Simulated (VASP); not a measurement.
**MgO in VASP: how settings move the PBE single point**

Aim: see what changed inputs do to the PBE single point of rocksalt MgO, under -3.0 % equal strain in all directions.

Code: VASP 6.6.1. PAW datasets, plane waves. Spin-unpolarised throughout; all numbers are computed.

## (1) The cell

The cell comes from an earlier relaxation with r2SCAN in another program.

Space group Fm-3m (No. 225), cubic; a = 4.078 Å in the conventional setting, 8.48 Å³ an atom. Around Mg lie 6 O at 2.04 Å; around O lie 6 Mg at 2.04 Å.

As a file:

```
CELL_PARAMETERS angstrom
0.00000 2.03910 2.03910
2.03910 0.00000 2.03910
2.03910 2.03910 0.00000
ATOMIC_POSITIONS crystal
Mg 0.00000 0.00000 0.00000
O 0.50000 0.50000 0.50000
```

## (2) Baseline

File INCAR:

```
ENCUT = 520.000000
SIGMA = 0.020000
EDIFF = 1.00e-07
GGA = PE
PREC = Accurate
IBRION = -1
ISIF = 2
ISMEAR = -1
NBANDS = 11
NELM = 120
NSW = 0
LASPH = .TRUE.
LCHARG = .FALSE.
LWAVE = .FALSE.
LREAL = .FALSE.
```

File KPOINTS:

```
KPOINTS created by Atomic Simulation Environment
0
Gamma
10 10 10
0 0 0
```

File POSCAR:

```
Mg O
 1.0000000000000000
     0.0000000000000000    2.0391023929999998    2.0391023929999998
     2.0391023929999998    0.0000000000000000    2.0391023929999998
     2.0391023929999998    2.0391023929999998    0.0000000000000000
 Mg  O
   1   1
Cartesian
  0.0000000000000000  0.0000000000000000  0.0000000000000000
  2.0391023929999998  2.0391023929999998  2.0391023929999998
```

A file KPOINTS_OPT adds named points for the levels; it doesn't enter the self-consistent loop.

Potentials: the recommended PBE PAW datasets, 8 valence electrons.

On the command line:

```sh
$ mpirun -np 1 vasp_std
```

The closing lines of the self-consistent loop in OSZICAR:

```text
DAV:  11    -0.117620953737E+02   -0.46178E-06   -0.53298E-06  1196   0.180E-02    0.367E-03
DAV:  12    -0.117620952256E+02    0.14816E-06   -0.37122E-07  1154   0.486E-03    0.489E-04
DAV:  13    -0.117620952529E+02   -0.27311E-07   -0.22069E-08   619   0.797E-04
   1 F= -.11762095E+02 E0= -.11762095E+02  d E =-.200298E-12
```

It took 8.1 s on 1 MPI rank of Intel Xeon Platinum 8488C, shared host; peak memory 0.14 GiB.

Values of the reference: energy (σ→0) -11.7621 eV, pressure 23.82 GPa, gap on the mesh 5.73 eV.

## (3) Variant 1

Edit INCAR of step 2 so:

```diff
@@ -9,3 +9,2 @@
 NBANDS = 11
-NELM = 120
 NSW = 0
@@ -15 +14,3 @@
 LREAL = .FALSE.
+ISYM = -1
+NELM = 55
```

File KPOINTS:

```
KPOINTS created by Atomic Simulation Environment
0
Gamma
4 4 4
0 0 0
```

POSCAR is that of step 2.

On the command line:

```sh
$ mpirun -np 1 vasp_std
```

Standard output, without the iteration lines:

```text
POSCAR found type information on POSCAR MgO
 POSCAR found :  2 types and       2 ions
 LDA part: xc-table for (Slater+PW92), standard interpolation
 POSCAR, INCAR and KPOINTS ok, starting setup
 FFT: planning ... GRIDC
 FFT: planning ... GRID_SOFT
 FFT: planning ... GRID
 WAVECAR not read
 entering main loop
```

OSZICAR:

```text
N       E                     dE             d eps       ncg     rms          rms(c)
DAV:   1     0.138778617008E+02    0.13878E+02   -0.48752E+03  1651   0.660E+02
DAV:   2    -0.128540276701E+02   -0.26732E+02   -0.26306E+02  1599   0.140E+02
DAV:   3    -0.133532605940E+02   -0.49923E+00   -0.49890E+00  1712   0.163E+01
DAV:   4    -0.133543900737E+02   -0.11295E-02   -0.11295E-02  1561   0.875E-01
DAV:   5    -0.133543936189E+02   -0.35452E-05   -0.35453E-05  1675   0.472E-02    0.736E+00
DAV:   6    -0.117623648569E+02    0.15920E+01   -0.81486E+00  1612   0.164E+01    0.208E+00
DAV:   7    -0.117532908336E+02    0.90740E-02   -0.62345E-02  1456   0.205E+00    0.134E+00
DAV:   8    -0.117491351363E+02    0.41557E-02   -0.22679E-02  1471   0.170E+00    0.213E-01
DAV:   9    -0.117487548162E+02    0.38032E-03   -0.78029E-04  1666   0.183E-01    0.108E-01
DAV:  10    -0.117487690181E+02   -0.14202E-04   -0.52352E-04  1522   0.162E-01    0.170E-02
DAV:  11    -0.117487682035E+02    0.81467E-06   -0.98051E-06  1645   0.233E-02    0.333E-03
DAV:  12    -0.117487679914E+02    0.21210E-06   -0.37209E-07  1510   0.489E-03    0.528E-04
DAV:  13    -0.117487679982E+02   -0.68410E-08   -0.37625E-08   884   0.104E-03
   1 F= -.11748768E+02 E0= -.11748768E+02  d E =-.401102E-12
```

From OUTCAR:

```text
k-points           NKPTS =     64   k-points in BZ     NKDIM =     64   number of bands    NBANDS=     11

   NELECT =       8.0000    total number of electrons

   dimension x,y,z NGX =    24 NGY =   24 NGZ =   24
   dimension x,y,z NGXF=    48 NGYF=   48 NGZF=   48

  energy-cutoff  :      520.00
  volume of cell :       16.96
      direct lattice vectors                 reciprocal lattice vectors
     0.000000000  2.039102393  2.039102393    -0.245205931  0.245205931  0.245205931
     2.039102393  0.000000000  2.039102393     0.245205931 -0.245205931  0.245205931
     2.039102393  2.039102393  0.000000000     0.245205931  0.245205931 -0.245205931

 k-points in reciprocal lattice and weights: KPOINTS created by Atomic Simulation Env
   0.00000000  0.00000000  0.00000000       0.016
   0.25000000  0.00000000  0.00000000       0.016
   0.50000000  0.00000000  0.00000000       0.016
  -0.25000000  0.00000000  0.00000000       0.016
   0.00000000  0.25000000  0.00000000       0.016
   0.25000000  0.25000000  0.00000000       0.016
   0.50000000  0.25000000  0.00000000       0.016
  -0.25000000  0.25000000  0.00000000       0.016
[... 56 more k-points ...]

 E-fermi :   4.4801

 k-point     1 :       0.0000    0.0000    0.0000
  band No.  band energies     occupation
      1     -13.8234      2.00000
      2       3.9692      2.00000
      3       3.9692      2.00000
      4       3.9692      2.00000
      5       9.6910      0.00000
      6      20.3011      0.00000
      7      20.3011      0.00000
      8      20.3011      0.00000
      9      24.4842      0.00000
     10      26.3739      0.00000
     11      26.3739      0.00000

 k-point     2 :       0.2500    0.0000    0.0000
  band No.  band energies     occupation
      1     -13.1263      2.00000
      2       1.1168      2.00000
      3       3.5658      2.00000
      4       3.5658      2.00000
      5      11.9790      0.00000
      6      17.1656      0.00000
      7      21.4127      0.00000
      8      21.4127      0.00000
      9      25.1851      0.00000
     10      25.1851      0.00000
     11      27.6044      0.00000

 k-point     3 :       0.5000    0.0000    0.0000
  band No.  band energies     occupation
      1     -12.2762      2.00000
      2      -1.0975      2.00000
      3       3.1981      2.00000
      4       3.1982      2.00000
      5      12.4899      0.00000
      6      17.7016      0.00000
      7      21.2888      0.00000
      8      21.2888      0.00000
      9      26.3725      0.00000
     10      27.7159      0.00000
     11      27.7159      0.00000

 k-point     4 :      -0.2500    0.0000    0.0000
  band No.  band energies     occupation
      1     -13.1263      2.00000
      2       1.1168      2.00000
      3       3.5658      2.00000
      4       3.5658      2.00000
      5      11.9790      0.00000
      6      17.1656      0.00000
      7      21.4127      0.00000
      8      21.4127      0.00000
      9      25.1851      0.00000
     10      25.1851      0.00000
     11      27.6044      0.00000

[... the tables of k-points 5 to 64 left out ...]

  Total        2.5276929      2.5276927      2.5276938      0.0000017      0.0000021      0.0000022
  in kB      238.8294000    238.8293829    238.8294837      0.0001616      0.0001964      0.0002037
  external PRESSURE =     238.8294222 kB  Pullay stress =       0.0000000 kB

 POSITION                                       TOTAL-FORCE (eV/Angst)
 -----------------------------------------------------------------------------------
      0.00000      0.00000      0.00000        -0.000000     -0.000000      0.000000
      2.03910      2.03910      2.03910         0.000000      0.000000     -0.000000
 -----------------------------------------------------------------------------------
    total drift:                                0.000000      0.000001     -0.000001

  FREE ENERGIE OF THE ION-ELECTRON SYSTEM (eV)
  ---------------------------------------------------
  free  energy   TOTEN  =       -11.7487679982 eV

  energy  without entropy=      -11.7487679982  energy(sigma->0) =      -11.74876800
```

Run time: 10 s. Hardware: 1 MPI rank of Intel Xeon Platinum 8488C, shared host; peak memory 0.14 GiB.

Changed: ISYM = -1, NELM = 55, mesh 4×4×4. The run ends normally. Against the reference the energy moves by +6.7 meV/atom. These settings are too coarse to quote the result as the crystal's.

## (4) Variant 2

Edit INCAR of step 2 so:

```diff
@@ -3,3 +3,2 @@
 EDIFF = 1.00e-07
-GGA = PE
 PREC = Accurate
@@ -15 +14,5 @@
 LREAL = .FALSE.
+NELECT = 9
+METAGGA = SCAN
+AMIX = 0.2
+BMIX = 0.0001
```

KPOINTS is that of step 2.

POSCAR is that of step 2.

On the command line:

```sh
$ mpirun -np 1 vasp_std
```

Printed to the terminal (iteration lines stand in OSZICAR):

```text
POSCAR found type information on POSCAR MgO
 POSCAR found :  2 types and       2 ions
 -----------------------------------------------------------------------------
|                                                                             |
|                                                                             |
|     You enforced a specific xc type in the INCAR file but a different       |
|     I HOPE YOU KNOW WHAT YOU ARE DOING!                                     |
|                                                                             |
 -----------------------------------------------------------------------------

 LDA part: xc-table for (None), standard interpolation
 POSCAR, INCAR and KPOINTS ok, starting setup
 FFT: planning ... GRIDC
 FFT: planning ... GRID_SOFT
 FFT: planning ... GRID
 WAVECAR not read
 entering main loop
 the old and the new charge density differ
    0.921E+00
```

OSZICAR:

```text
N       E                     dE             d eps       ncg     rms          rms(c)
DAV:   1     0.189811644941E+02    0.18981E+02   -0.53962E+03  1234   0.722E+02
DAV:   2    -0.897069833529E+01   -0.27952E+02   -0.27079E+02  1202   0.155E+02
DAV:   3    -0.948138433972E+01   -0.51069E+00   -0.51027E+00  1231   0.176E+01
DAV:   4    -0.948258868894E+01   -0.12043E-02   -0.12043E-02  1142   0.985E-01
DAV:   5    -0.948259260440E+01   -0.39155E-05   -0.39142E-05  1217   0.564E-02    0.921E+00
DAV:   6    -0.484204963685E+01    0.46405E+01   -0.40601E+00  1091   0.121E+01    0.386E+00
DAV:   7    -0.448161143174E+01    0.36044E+00   -0.25165E+00  1121   0.118E+01    0.142E+00
DAV:   8    -0.448905164989E+01   -0.74402E-02   -0.38966E-02  1142   0.171E+00    0.984E-01
DAV:   9    -0.447880970657E+01    0.10242E-01   -0.25077E-02  1061   0.177E+00    0.135E-01
DAV:  10    -0.447831575572E+01    0.49395E-03   -0.30373E-03  1085   0.429E-01    0.280E-02
DAV:  11    -0.447835567959E+01   -0.39924E-04   -0.14666E-04  1148   0.118E-01    0.263E-02
DAV:  12    -0.447831656836E+01    0.39111E-04   -0.47061E-05  1115   0.546E-02    0.484E-03
DAV:  13    -0.447831278055E+01    0.37878E-05   -0.45724E-06  1085   0.210E-02    0.155E-03
DAV:  14    -0.447831289736E+01   -0.11681E-06   -0.45161E-07  1148   0.571E-03    0.217E-03
DAV:  15    -0.447831193307E+01    0.96428E-06   -0.43310E-07  1079   0.553E-03    0.196E-04
DAV:  16    -0.447831168958E+01    0.24349E-06   -0.17996E-08   571   0.129E-03    0.388E-04
DAV:  17    -0.447831176952E+01   -0.79941E-07   -0.38751E-09   556   0.644E-04
   1 F= -.44783118E+01 E0= -.44773043E+01  d E =-.201484E-02
```

From OUTCAR:

```text
k-points           NKPTS =     47   k-points in BZ     NKDIM =     47   number of bands    NBANDS=     11

   NELECT =       9.0000    total number of electrons

   dimension x,y,z NGX =    24 NGY =   24 NGZ =   24
   dimension x,y,z NGXF=    48 NGYF=   48 NGZF=   48

  energy-cutoff  :      520.00
  volume of cell :       16.96
      direct lattice vectors                 reciprocal lattice vectors
     0.000000000  2.039102393  2.039102393    -0.245205931  0.245205931  0.245205931
     2.039102393  0.000000000  2.039102393     0.245205931 -0.245205931  0.245205931
     2.039102393  2.039102393  0.000000000     0.245205931  0.245205931 -0.245205931

 k-points in reciprocal lattice and weights: KPOINTS created by Atomic Simulation Env
   0.00000000  0.00000000  0.00000000       0.001
   0.10000000  0.00000000  0.00000000       0.008
   0.20000000  0.00000000  0.00000000       0.008
   0.30000000  0.00000000  0.00000000       0.008
   0.40000000  0.00000000  0.00000000       0.008
   0.50000000  0.00000000  0.00000000       0.004
   0.10000000  0.10000000  0.00000000       0.006
   0.20000000  0.10000000  0.00000000       0.024
[... 39 more k-points ...]

 E-fermi :  13.0853

 k-point     1 :       0.0000    0.0000    0.0000
  band No.  band energies     occupation
      1     -15.7156      2.00000
      2       3.3729      2.00000
      3       3.3729      2.00000
      4       3.3730      2.00000
      5       8.7186      2.00000
      6      19.7796      0.00000
      7      19.7796      0.00000
      8      19.7796      0.00000
      9      23.4331      0.00000
     10      26.3764      0.00000
     11      26.3764      0.00000

 k-point     2 :       0.1000    0.0000    0.0000
  band No.  band energies     occupation
      1     -15.5824      2.00000
      2       2.5833      2.00000
      3       3.2829      2.00000
      4       3.2829      2.00000
      5       9.4325      2.00000
      6      18.2878      0.00000
      7      20.0801      0.00000
      8      20.0801      0.00000
      9      25.5745      0.00000
     10      25.7679      0.00000
     11      25.7679      0.00000

 k-point     3 :       0.2000    0.0000    0.0000
  band No.  band energies     occupation
      1     -15.2132      2.00000
      2       0.9832      2.00000
      3       3.0562      2.00000
      4       3.0563      2.00000
      5      10.6891      2.00000
      6      16.7606      0.00000
      7      20.7556      0.00000
      8      20.7556      0.00000
      9      25.0898      0.00000
     10      25.0898      0.00000
     11      27.6529      0.00000

 k-point     4 :       0.3000    0.0000    0.0000
  band No.  band energies     occupation
      1     -14.7072      2.00000
      2      -0.6315      2.00000
      3       2.7920      2.00000
      4       2.7921      2.00000
      5      11.4051      2.00000
      6      16.4848      0.00000
      7      21.1487      0.00000
      8      21.1487      0.00000
      9      25.4997      0.00000
     10      25.4997      0.00000
     11      27.2461      0.00000

[... the tables of k-points 5 to 47 left out ...]

  Total       18.4023769     18.4023769     18.4023769     -0.0000000      0.0000000     -0.0000000
  in kB     1738.7510475   1738.7510475   1738.7510475     -0.0000000      0.0000000     -0.0000000
  external PRESSURE =    1738.7510475 kB  Pullay stress =       0.0000000 kB

 POSITION                                       TOTAL-FORCE (eV/Angst)
 -----------------------------------------------------------------------------------
      0.00000      0.00000      0.00000        -0.000000      0.000000     -0.000000
      2.03910      2.03910      2.03910         0.000000     -0.000000      0.000000
 -----------------------------------------------------------------------------------
    total drift:                               -0.000000     -0.000000      0.000000

  FREE ENERGIE OF THE ION-ELECTRON SYSTEM (eV)
  ---------------------------------------------------
  free  energy   TOTEN  =        -4.4783117695 eV

  energy  without entropy=       -4.4762969264  energy(sigma->0) =       -4.47730435
```

Wall time 40 s (1 MPI rank of Intel Xeon Platinum 8488C, shared host); peak memory 0.15 GiB.

Changed: NELECT = 9, METAGGA = SCAN, AMIX = 0.2, BMIX = 0.0001. VASP runs to the end. Its total energy is on another scale than the reference's; the pressure goes from 23.8 to 173.9 GPa. The functional is now SCAN, on datasets made with PBE. The pressure of a charged cell depends on the background and is no physical response. The cell is charged, with a uniform background to balance it.

## (5) Comparison

| run | changed | ending | energy change (meV/atom) | pressure (GPa) | gap on the mesh (eV; negative: overlap) | electronic steps | time | usable |
| --- | --- | --- | --- | --- | --- | --- | --- | --- |
| ref. | – | converged | 0 | 23.8 | 5.73 | 13 | 8.1 s | yes |
| 1 | ISYM = -1, NELM = 55, mesh 4×4×4 | converged | 6.7 | 23.9 | 5.72 | 13 | 10 s | no |
| 2 | NELECT = 9, METAGGA = SCAN, AMIX = 0.2, BMIX = 0.0001 | converged | – | 173.9 | – | 17 | 40 s | no |

Of 2 altered inputs, 2 ended normally on a faulty or unsound input.
